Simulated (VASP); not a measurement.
OSZICAR of a static VASP run on a graphene sheet on a four-layer slab of hcp Ti (12 Ti and 8 C atoms):

**OSZICAR**
```
       N       E                     dE             d eps       ncg     rms          rms(c)
DAV:   1    -0.162505371003E+03   -0.16251E+03   -0.43621E-02  1246   0.800E-01    0.107E+00
DAV:   2    -0.171740660860E+03   -0.92353E+01   -0.13232E+01  1195   0.187E+01    0.183E+01
DAV:   3    -0.162365409498E+03    0.93753E+01   -0.98089E+00  1177   0.151E+01    0.190E+00
DAV:   4    -0.162472617873E+03   -0.10721E+00   -0.18670E+00  1049   0.343E+00    0.330E-01
DAV:   5    -0.162482188527E+03   -0.95707E-02   -0.11690E-01  1060   0.987E-01    0.332E-01
DAV:   6    -0.162481448781E+03    0.73975E-03   -0.19243E-02  1065   0.505E-01    0.209E-01
DAV:   7    -0.162480574344E+03    0.87444E-03   -0.32817E-03  1116   0.239E-01    0.798E-02
DAV:   8    -0.162480614464E+03   -0.40119E-04   -0.36706E-04  1004   0.639E-02    0.749E-02
DAV:   9    -0.162480599263E+03    0.15201E-04   -0.45904E-05  1164   0.245E-02    0.638E-02
DAV:  10    -0.162480638388E+03   -0.39125E-04   -0.10212E-04  1033   0.451E-02    0.783E-02
DAV:  11    -0.162480653174E+03   -0.14785E-04   -0.27564E-04  1220   0.665E-02    0.755E-02
DAV:  12    -0.162480610614E+03    0.42560E-04   -0.70278E-05  1065   0.368E-02    0.672E-02
DAV:  13    -0.162480613508E+03   -0.28940E-05   -0.49884E-06   868   0.954E-03    0.708E-02
DAV:  14    -0.162480625025E+03   -0.11517E-04   -0.28459E-06   753   0.683E-03    0.740E-02
DAV:  15    -0.162480635254E+03   -0.10229E-04   -0.48430E-06   854   0.604E-03    0.787E-02
DAV:  16    -0.162480637090E+03   -0.18358E-05   -0.45853E-07   459   0.299E-03    0.803E-02
DAV:  17    -0.162480639919E+03   -0.28297E-05   -0.28681E-07   435   0.212E-03    0.818E-02
DAV:  18    -0.162480641025E+03   -0.11060E-05   -0.22100E-07   411   0.167E-03    0.823E-02
DAV:  19    -0.162480641030E+03   -0.44483E-08   -0.12375E-07   411   0.116E-03
   1 F= -.16984404E+03 E0= -.16984491E+03  d E =0.260571E-02
```

Problem. Which electronic solver shows in the log?

Solution. It is blocked Davidson (ALGO = Normal, or the opening steps of other solvers). The INCAR had ALGO = Normal.

Problem. Can the final energy be trusted as converged?

Solution. The run converged. It stopped with EDIFF = 1E-6, NELM = 100 (PBE GGA with D3 dispersion (Becke-Johnson damping), plane waves, VASP's PBE PAW potentials (set 64)). Only the electrons are converged: this is a single static step, and forces of up to 1.8 eV/Å remain on the atoms.

The cell is a stack of two materials on one in-plane lattice.
